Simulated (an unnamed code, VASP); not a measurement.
**SiGe in two plane-wave programs**

One calculation is typed for both programs; each brings its own data sets. How far apart do they land? The cell is generated by rule, not measured, and may not be a known phase. The cell is taken from a series of runs on this material, whose earlier steps may have relaxed, scaled, displaced or heated it; both programs get it as it stands.

Program: the unnamed code. Level of theory: plane waves, with VASP 6.6.1 beside it; r2SCAN. Results are calculated unless marked as measured.

The structure was built from a prototype and need not be the compound's stable phase.

**1. Starting point**

The structure is orthorhombic, space group Pnma (No. 62). Conventional cell: a = 5.416 Å, b = 4.217 Å, c = 7.305 Å, α = 90.00°, β = 90.00°, γ = 90.00°. Nearest to Ge lie 5 Si at 2.44 to 2.93 Å. Nearest to Si lie 5 Ge at 2.44 to 2.93 Å. Farther neighbours are not listed.

Structure file:

```xyz
8
Lattice="-4.2174 0.0000 0.0000 0.0000 0.0000 -5.4161 0.0000 -7.3048 0.0000" Properties=species:S:1:pos:R:3 pbc="T T T"
Ge   -2.1087   -1.2175   -3.9819
Ge    0.0000   -4.8699   -4.1423
Ge    0.0000   -2.4349   -1.4342
Ge   -2.1087   -6.0873   -1.2738
Si    0.0000   -2.4349   -3.9221
Si   -2.1087   -6.0873   -4.2021
Si   -2.1087   -1.2175   -1.4940
Si    0.0000   -4.8699   -1.2140
```

**2. VASP: single point, r2SCAN**

With cell and atoms fixed, the geometry can't cause a difference; cores, projectors, grids and the points listed under the comparison can.

Lines of VASP's logs that name or quote its potential files are left out.

Contents of INCAR:

```
SYSTEM = SiGe
PREC = Accurate
ENCUT = 550
EDIFF = 1E-06
NELM = 120
ISMEAR = 1
SIGMA = 0.2
LREAL = .FALSE.
ALGO = Normal
METAGGA = R2SCAN
LASPH = .TRUE.
NBANDS = 44
LORBIT = 11
LWAVE = .FALSE.
LCHARG = .FALSE.
ISIF = 2
GGA_COMPAT = .FALSE.
LMIXTAU = .TRUE.
KPAR = 2
```

Contents of POSCAR:

```
SiGe
1.0
   -4.2174392190      0.0000030808      0.0000000000
    0.0000000000      0.0000000000     -5.4161343387
   -0.0000053361     -7.3048190051      0.0000000000
Ge Si
4 4
Direct
    0.5000000000      0.7351908882      0.1666666667
    0.0000000000      0.7648091118      0.6666666667
    0.0000000000      0.2648091118      0.3333333333
    0.5000000000      0.2351908882      0.8333333333
    0.0000000000      0.7241513058      0.3333333333
    0.5000000000      0.7758486942      0.8333333333
    0.5000000000      0.2758486942      0.1666666667
    0.0000000000      0.2241513058      0.6666666667
```

Contents of KPOINTS:

```
Automatic mesh
0
Gamma
8 8 6
0 0 0
```

Potentials, in the order of the species: Ge_d and Si (PBE family, release 64).

On the command line:

```console
> mpirun -np 2 vasp_std
```

Numbers of over 12 decimals in the logs are rounded to 6 here.

What it wrote:

```text
[banner, memory and clock lines left out]
running    2 mpi-ranks, on    1 nodes
 distrk:  each k-point on    1 cores,    2 groups
 distr:  one band on    1 cores,    1 groups

 POSCAR found type information on POSCAR GeSi
 POSCAR found :  2 types and       8 ions
|                                                                             |
|               ----> ADVICE to this user running VASP <----                  |
|                                                                             |
|     You enforced a specific xc type in the INCAR file but a different       |
|     [... a line on the potential file left out ...]
|     I HOPE YOU KNOW WHAT YOU ARE DOING!                                     |
|                                                                             |

 LDA part: xc-table for (None), standard interpolation
 POSCAR, INCAR and KPOINTS ok, starting setup
 FFT: planning ... GRIDC
 FFT: planning ... GRID_SOFT
 FFT: planning ... GRID
 WAVECAR not read
 entering main loop
       N       E                     dE             d eps       ncg     rms          rms(c)
DAV:   1     0.712672259445E+03    0.71267E+03   -0.35862E+04 10728   0.379E+03
DAV:   2     0.483920339202E+02   -0.66428E+03   -0.64587E+03  8800   0.992E+02
DAV:   3    -0.852366610415E+02   -0.13363E+03   -0.13046E+03  9760   0.228E+02
DAV:   4    -0.946421800746E+02   -0.94055E+01   -0.92470E+01 10684   0.656E+01
DAV:   5    -0.948857034134E+02   -0.24352E+00   -0.24302E+00 10200   0.117E+01    0.841E+00
DAV:   6    -0.910018261595E+02    0.38839E+01   -0.95307E-01  9576   0.102E+01    0.510E+00
DAV:   7    -0.834278943050E+02    0.75739E+01   -0.20291E+00  9520   0.783E+00    0.139E+00
DAV:   8    -0.860974004283E+02   -0.26695E+01   -0.10913E+00  9188   0.565E+00    0.512E-01
DAV:   9    -0.867343578532E+02   -0.63696E+00   -0.26055E-01  9664   0.222E+00    0.375E-01
DAV:  10    -0.868308151642E+02   -0.96457E-01   -0.21840E-01  9024   0.236E+00    0.357E-01
DAV:  11    -0.868426637279E+02   -0.11849E-01   -0.78023E-02  9052   0.148E+00    0.235E-01
DAV:  12    -0.868475957317E+02   -0.49320E-02   -0.27971E-02  9120   0.896E-01    0.982E-02
DAV:  13    -0.868601601699E+02   -0.12564E-01   -0.80201E-03  9180   0.425E-01    0.599E-02
DAV:  14    -0.868607434207E+02   -0.58325E-03   -0.10548E-03 10192   0.175E-01    0.418E-02
DAV:  15    -0.868607743799E+02   -0.30959E-04   -0.18712E-04  9676   0.819E-02    0.266E-02
DAV:  16    -0.868608353967E+02   -0.61017E-04   -0.89301E-05  9252   0.548E-02    0.109E-02
DAV:  17    -0.868610097009E+02   -0.17430E-03   -0.14643E-04  9084   0.764E-02    0.386E-03
DAV:  18    -0.868610071444E+02    0.25565E-05   -0.14788E-05  7680   0.278E-02    0.193E-03
DAV:  19    -0.868610118629E+02   -0.47185E-05   -0.21334E-06  7160   0.107E-02    0.132E-03
DAV:  20    -0.868610126767E+02   -0.81381E-06   -0.83502E-07  5384   0.811E-03
   1 F= -.86861013E+02 E0= -.86862606E+02  d E =0.478069E-02
```

Parts of OUTCAR (step 2):

```text
ion  position               nearest neighbor table
   1  0.500  0.735  0.167-   5 2.44   5 2.44   6 2.44   7 2.49   7 2.93
   2  0.000  0.765  0.667-   6 2.44   6 2.44   5 2.44   8 2.49   8 2.93
   3  0.000  0.265  0.333-   7 2.44   7 2.44   8 2.44   5 2.49   5 2.93
   4  0.500  0.235  0.833-   8 2.44   8 2.44   7 2.44   6 2.49   6 2.93
   5  0.000  0.724  0.333-   1 2.44   1 2.44   2 2.44   3 2.49   3 2.93
   6  0.500  0.776  0.833-   2 2.44   2 2.44   1 2.44   4 2.49   4 2.93
   7  0.500  0.276  0.167-   3 2.44   3 2.44   4 2.44   1 2.49   1 2.93
   8  0.000  0.224  0.667-   4 2.44   4 2.44   3 2.44   2 2.49   2 2.93

  LATTYP: Found a simple orthorhombic cell.
 ALAT       =     4.2174392190
 B/A-ratio  =     1.2842234487
 C/A-ratio  =     1.7320508076

 Subroutine GETGRP returns: Found  8 space group operations
 (whereof  2 operations were pure point group operations)

The static configuration has the point symmetry C_1h.
 The point group associated with its full space group is D_2h.

 Found    100 irreducible k-points:

   k-points           NKPTS =    100   k-points in BZ     NKDIM =    100   number of bands    NBANDS=     44

   dimension x,y,z NGX =    32 NGY =   42 NGZ =   56
   dimension x,y,z NGXF=    64 NGYF=   84 NGZF=  112

   ENCUT  =  550.0 eV  40.42 Ry    6.36 a.u.   8.06 10.36 13.97*2*pi/ulx,y,z

   NELECT =      72.0000    total number of electrons

 k-points in reciprocal lattice and weights: Automatic mesh
   0.00000000  0.00000000  0.00000000       0.003
   0.12500000  0.00000000  0.00000000       0.005
   0.25000000  0.00000000  0.00000000       0.005
   0.37500000  0.00000000  0.00000000       0.005
   0.50000000  0.00000000  0.00000000       0.003
   0.00000000  0.12500000  0.00000000       0.005
   0.12500000  0.12500000  0.00000000       0.010
   0.25000000  0.12500000  0.00000000       0.010
   0.37500000  0.12500000  0.00000000       0.010
[...]
0.37500000  0.50000000  0.50000000       0.005
   0.50000000  0.50000000  0.50000000       0.003

 average (electrostatic) potential at core
       1 -78.5375       2 -78.5375       3 -78.5375       4 -78.5375       5 -87.1522
       6 -87.1522       7 -87.1522       8 -87.1522

 E-fermi :   5.3542

 k-point     1 :       0.0000    0.0000    0.0000
  band No.  band energies     occupation
    ...
     33       3.3947      2.00000
     34       4.0498      2.00000
     35       4.1784      2.00000
     36       5.3429      1.09560
     37       5.3578      0.96949
     38       6.5160     -0.00000
     39       6.9770     -0.00000
     40       7.0586     -0.00000
     41       7.3596     -0.00000
     42       8.3490     -0.00000
    ...

 k-point     2 :       0.1250    0.0000    0.0000
  band No.  band energies     occupation
    ...
     33       3.7033      2.00000
     34       4.0286      2.00000
     35       4.3053      2.00000
     36       5.0162      2.03793
     37       5.1676      2.03340
     38       6.1840     -0.00000
     39       6.9745     -0.00000
     40       7.4396     -0.00000
     41       8.2684     -0.00000
     42       9.2147     -0.00000
    ...

 k-point     3 :       0.2500    0.0000    0.0000
  band No.  band energies     occupation
    ...
     33       2.7906      2.00000
     34       3.0839      2.00000
     35       4.6389      2.00001
     36       4.9980      2.03032
     37       5.0261      2.04239
     38       7.0186     -0.00000
     39       7.2472     -0.00000
     40       8.6225     -0.00000
     41       8.9710     -0.00000
     42       9.0488     -0.00000
    ...

  Total       -0.2709733     -1.1938101      5.6167392     -0.0000007      0.0000000      0.0000000
  in kB       -2.6018926    -11.4629949     53.9320736     -0.0000065      0.0000000      0.0000000
  external PRESSURE =      13.2890620 kB  Pullay stress =       0.0000000 kB

  energy-cutoff  :      550.00
  volume of cell :      166.86
      direct lattice vectors                 reciprocal lattice vectors
    -4.217439219  0.000003081  0.000000000    -0.237110708  0.000000173  0.000000000
     0.000000000  0.000000000 -5.416134339     0.000000000  0.000000000 -0.184633530
    -0.000005336 -7.304819005  0.000000000    -0.000000100 -0.136895931  0.000000000

 POSITION                                       TOTAL-FORCE (eV/Angst)
 -----------------------------------------------------------------------------------
     -2.10872     -1.21747     -3.98189         0.000000      0.039519     -0.138222
     -0.00000     -4.86988     -4.14231         0.000000      0.039519      0.138222
     -0.00000     -2.43494     -1.43424        -0.000000     -0.039519      0.138222
     -2.10872     -6.08735     -1.27383        -0.000000     -0.039519     -0.138222
     -0.00000     -2.43494     -3.92210        -0.000000     -0.053226     -0.228397
     -2.10872     -6.08735     -4.20210        -0.000000     -0.053226      0.228397
     -2.10872     -1.21747     -1.49403         0.000000      0.053226      0.228397
     -0.00000     -4.86988     -1.21403         0.000000      0.053226     -0.228397
 -----------------------------------------------------------------------------------
    total drift:                               -0.000000      0.000000      0.000000

  FREE ENERGIE OF THE ION-ELECTRON SYSTEM (eV)
  ---------------------------------------------------
  free  energy   TOTEN  =       -86.8610126767 eV

  energy  without entropy=      -86.8657933645  energy(sigma->0) =      -86.86260624

 total charge
# of ion       s       p       d       tot
------------------------------------------
    1        1.135   1.252  10.036  12.424
    2        1.135   1.252  10.036  12.424
    3        1.135   1.252  10.036  12.424
    4        1.135   1.252  10.036  12.424
    5        0.799   0.830   0.000   1.629
    6        0.799   0.830   0.000   1.629
    7        0.799   0.830   0.000   1.629
    8        0.799   0.830   0.000   1.629
--------------------------------------------------
tot          7.739   8.326  40.145  56.210

[... 3 further parts left out ...]
```

The run ends at a pressure of 1.33 GPa, with forces up to 0.23 eV/Å.

**3. The unnamed code: single point, r2SCAN**

The unnamed code runs on its default PAW (the set named soft_2) files.

The same cell, functional, mesh and smearing now go to the unnamed code, which takes its cutoff from its data sets.

Contents of input.yaml:

```yaml
crystal:
  lattice:
    - [-4.217439219, 3.0808e-06, 0.0]
    - [0.0, 0.0, -5.4161343387]
    - [-5.3361e-06, -7.3048190051, 0.0]
  atoms:
    - { symbol: Ge, position: [0.5, 0.7351908882, 0.1666666667] }
    - { symbol: Ge, position: [0.0, 0.7648091118, 0.6666666667] }
    - { symbol: Ge, position: [0.0, 0.2648091118, 0.3333333333] }
    - { symbol: Ge, position: [0.5, 0.2351908882, 0.8333333333] }
    - { symbol: Si, position: [0.0, 0.7241513058, 0.3333333333] }
    - { symbol: Si, position: [0.5, 0.7758486942, 0.8333333333] }
    - { symbol: Si, position: [0.5, 0.2758486942, 0.1666666667] }
    - { symbol: Si, position: [0.0, 0.2241513058, 0.6666666667] }
kpoints:
  mp_grid: { grid: [8, 8, 6] }
hamiltonian:
  xc: r2scan
scf:
  occupations: { method: methfessel_paxton, width: 0.2 }
output:
  forces: true
  stress: true
  eigenvalues: true
```

On the command line:

```console
> dft run input.yaml --threads 4 --pin off --max-ram 7168MiB --backend cpu --events-out ev --progress --plain --runs-dir out
```

What it wrote:

```text
Engine: dft, aarch64-unknown-linux-gnu
Pseudopotentials: kind: paw
Pseudopotential: Ge, paw, valence charge 14, recommended cutoff 500 eV (meta_gga), Ge.paw
Pseudopotential: Si, paw, valence charge 4, recommended cutoff 500 eV (meta_gga), Si.paw
Functional definition: r2SCAN
  parameter k0 = 0.174
  parameter k1 = 0.065
  parameter a1 = 4.9479
  exchange = r2scan_x(k0 = k0, k1 = k1, a1 = a1)
  correlation = r2scan_c
Crystal: 8 atoms, lattice volume = 166.858 Å³
Basis set: ecut = 500 eV, 4255 PW (Γ), exchange–correlation on 128×160×216 points (64 copies of the dense FFT grid, shifted against one another)
Bands: 44, of which v1, the nominal top of the filled ones, is band 36 counted from 1 (35 counted from 0)
Symmetry: 8 space group operations
Space group: Pnma (ITA 62), of the structure as read, at distance tolerance 5.5e-5 Å
k-points: 100 of 384
Non-local potential: Ge, projectors of the file, l = 0: 2, l = 1: 2, l = 2: 3, l = 3: 1
Non-local potential: Si, projectors of the file, l = 0: 2, l = 1: 2, l = 2: 2
PAW form: soft (Blöchl's): semilocal exchange-correlation on the pseudo side does not see the compensation charge
PAW frozen core: Ge, regenerated for the run's functional (the file was generated under x = pbe(κ = 0.804, μ = 0.219515), c = pbe(β = 0.066725))
PAW frozen core: Si, regenerated for the run's functional (the file was generated under x = pbe(κ = 0.804, μ = 0.219515), c = pbe(β = 0.066725))
PAW one-centre angular grid: Ge, 590 points (default); XC on 160 Gauss nodes
PAW one-centre angular grid: Si, 302 points (default); XC on 160 Gauss nodes
Initial density: superposition of atomic densities (neutral atoms: chi_scale 0, normalization atom), corrected by the library's trained network
Initial wavefunctions: pseudopotential atomic-orbital guess
Functional: x = r2scan, c = r2scan; τ floored in thin density (d = 2e-4 eV/Å³)
SCF iter   1: F=—  HF=-19764.136914 eV  |F-HF|=—  |Δ(HF+E_count)|=         —  Δρ=7.07e-3  dr2=8.22e-2  dr2_τ=2.24e-2  ethr=1.77e-3  ⟨swp⟩=7.2  Hψ=17889  notcnv=0
preconditioner: auto → LDOS  [metal: Δε(μ)=0.033 eV  Ē_g=8.173 eV  σ=0.200 eV  W_gap=0.14  n_scr=38 (ndim 8)  ℏωp=16.3 eV  f_vac=0.025  D(μ)=2.92/eV (n_scr^D=16)  β→1.0]
SCF iter   2: F=—  HF=-19764.206347 eV  |F-HF|=—  |Δ(HF+E_count)|=   6.94e-2  S|Δr|=    0.00e0  Δρ=4.62e-3  dr2=2.55e-2  dr2_τ=2.24e-4  ethr=1.14e-4  ⟨swp⟩=2.0  Hψ=9396  notcnv=0  defer=204
SCF iter   3: F=—  HF=-19764.176689 eV  |F-HF|=—  |Δ(HF+E_count)|=   2.97e-2  S|Δr|=    0.00e0  Δρ=9.44e-4  dr2=1.08e-3  dr2_τ=2.26e-5  ethr=3.54e-5  ⟨swp⟩=2.0  Hψ=7812  notcnv=0  defer=204
SCF iter   4: F=—  HF=-19764.176419 eV  |F-HF|=—  |Δ(HF+E_count)|=   2.70e-4  S|Δr|=    0.00e0  Δρ=1.92e-4  dr2=6.42e-5  dr2_τ=8.31e-7  ethr=1.50e-6  ⟨swp⟩=2.0  Hψ=7810  notcnv=0  defer=204
SCF iter   5: F=—  HF=-19764.176485 eV  |F-HF|=—  |Δ(HF+E_count)|=   6.60e-5  S|Δr|=    0.00e0  Δρ=5.93e-5  dr2=1.04e-5  dr2_τ=1.48e-7  ethr=8.92e-8  ⟨swp⟩=3.0  Hψ=8499  notcnv=0  defer=201
SCF iter   6: F=—  HF=-19764.176485 eV  |F-HF|=—  |Δ(HF+E_count)|=   2.39e-7  S|Δr|=    0.00e0  Δρ=1.18e-5  dr2=2.02e-7  dr2_τ=4.30e-9  ethr=1.44e-8  ⟨swp⟩=3.0  Hψ=8520  notcnv=0  defer=201
SCF iter   7: F=-19764.176485 eV  HF=-19764.176485 eV  |F-HF|=3.31e-10  |Δ(HF+E_count)|=   2.60e-7  S|Δr|=    0.00e0  Δρ=2.63e-6  dr2=1.53e-8  dr2_τ=3.19e-10  ethr=1.39e-10  ⟨swp⟩=9.5  Hψ=17794  notcnv=0
SCF 1 converged in 7 iterations: F = -19764.176485 eV  dr2 = 1.53e-8
  greatest PAW one-centre occupation: 0.998 electrons in one spin orbital (limit 2), on the Ge atom at site 2 (counted from 0), in its partial waves of l = 2
SCF converged after 7 iterations
Stability not checked: this state was not tested for a lower state beside it, because cold or Methfessel-Paxton smearing, or corrected tetrahedra, fill the levels in a way that the test cannot read (fill_not_monotonic; see scf.lower_state_search)
Free energy (F): -19764.176485 eV
Harris-Foulkes:  -19764.176485 eV  (|F-HF|=3.31e-10)
Internal energy: -19764.181247 eV  (E = F + TS)
E sigma→0 (E₀):  -19764.177676 eV
Entropy (-TS):   0.004762 eV (0.595 meV/atom)
Fermi energy:    7.498021 eV
--- Per-component energies (eV) ---
  E_band       = -630.269993
  E_kinetic    = 603.888123
  E_local      = -10572.213212  (includes V_loc(G=0)·N_el)
  E_nonlocal   = 1777.076911
  E_hartree    = 4656.670615
  E_xc         = -481.948477
  E_vxc        = -470.934742  (∫ρ·V_xc dr)
  E_paw        = -10209.849882  (= ΣΔE_a)
  E_vpaw       = -1305.097897  (= ΣTr[D̂ρ^β])
  E_aug_tail   = 0.000091  (compensation charges beyond the density's cutoff)
  E_vtau       = 23.671312  (kinetic-family band-sum trace: ∫τ·v_τ [+ j·A + Jᵃ·Aᵃ] dr)
  E_ewald      = -5533.156622
  E_core_change = -4.648795  (= ΣΔE_core)
  E_smearing   = 0.004762  (= −TS)
  E_closure    = -0.000000  (closes the sum)
  Σ components = -19764.176485   (vs F -19764.176485, Δ=0.00e0)
--- Forces (eV/Å), atoms counted from 1 ---
  atom   1  Ge     0.00000003     0.03604016    -0.13735300
  atom   2  Ge     0.00000003     0.03604016     0.13735300
  atom   3  Ge    -0.00000003    -0.03604016     0.13735300
  atom   4  Ge    -0.00000003    -0.03604016    -0.13735300
  atom   5  Si    -0.00000004    -0.05302868    -0.22694879
  atom   6  Si    -0.00000004    -0.05302868     0.22694879
  atom   7  Si     0.00000004     0.05302868     0.22694879
  atom   8  Si     0.00000004     0.05302868    -0.22694879
  max |Σ_I F_I| component: 2.78e-17 eV/Å
--- Stress (GPa, compression-positive) ---
       -0.242621      -0.000001      -0.000000
       -0.000001      -1.135034       0.000000
        0.000000       0.000000       5.457592
  P = ⅓ Tr σ = 1.3600 GPa (13.600 kbar)
--- Band table (eV; the first three rows and the last of 100) ---
  k-point 0: bands = [... 32 lower, 5.5422, 6.1922, 6.3211, 7.4847, 7.4999, 8.6645, 9.1179, 9.1996, ... 4 higher]
  k-point 1: bands = [... 32 lower, 6.1536, 6.2338, 6.3795, 6.7954, 7.3761, 8.4103, 9.0924, 9.4623, ... 4 higher]
  k-point 2: bands = [... 32 lower, 5.6828, 6.3124, 6.5488, 6.8708, 7.1120, 7.8158, 9.3489, 10.1752, ... 4 higher]
  k-point 99: bands = [... 32 lower, 7.1512, 7.1512, 7.1512, 7.1512, 8.4494, 8.4494, 8.4494, 8.4494, ... 4 higher]
```

The job ended after 17 s (4 threads of Arm Neoverse V2, shared host; peak memory 1.2 GiB).

The run ends at a pressure of 1.36 GPa, with forces up to 0.23 eV/Å.

**4. Side by side**

Known differences besides the potentials themselves: VASP keeps PBE cores, the unnamed code makes them for the functional; the cutoff is 500 eV in the unnamed code and 550 eV in VASP. Total energies have different zeros and are not compared.

The two programs side by side:

```tsv
quantity	unnamed code	VASP	difference
pressure (GPa)	1.36	1.33	+0.03
```

Forces (eV/Å; atoms numbered as in POSCAR):

```tsv
atom	unnamed code x, y, z	VASP x, y, z
Ge1	0.000, 0.036, -0.137	0.000, 0.040, -0.138
Ge2	0.000, 0.036, 0.137	0.000, 0.040, 0.138
Ge3	0.000, -0.036, 0.137	0.000, -0.040, 0.138
Ge4	0.000, -0.036, -0.137	0.000, -0.040, -0.138
Si5	0.000, -0.053, -0.227	0.000, -0.053, -0.228
Si6	0.000, -0.053, 0.227	0.000, -0.053, 0.228
Si7	0.000, 0.053, 0.227	0.000, 0.053, 0.228
Si8	0.000, 0.053, -0.227	0.000, 0.053, -0.228
```

The forces differ by 1.6 meV/Å r.m.s., which is 1.4 % of the r.m.s. force of 0.112 eV/Å (both taken over all components).

**5. Outcome**

```json
{
  "r.m.s. force difference (single point, r2SCAN)": "1.6 meV/Å"
}
```

The r.m.s. force difference is 1.6 meV/Å (single point, r2SCAN), within the 12 meV/Å picked in this series as the mark of a large difference. How closely two codes agree says nothing of how well the functional describes the real material.

[Lines on the potential files, build, host, timing and source positions are cut from VASP's logs without a mark.]

[Logs are printed without paths, hosts, clocks, repeated set-up lines and the standing remarks that a program may print on its own settings, such as how far it seeks lower states.]

[Hosts, paths, dates, database ids (printed as entryN), source tags and the programs' standing remarks are cut or masked in the printed files.]

[VASP runs that did not converge can be left out without a line of their own.]
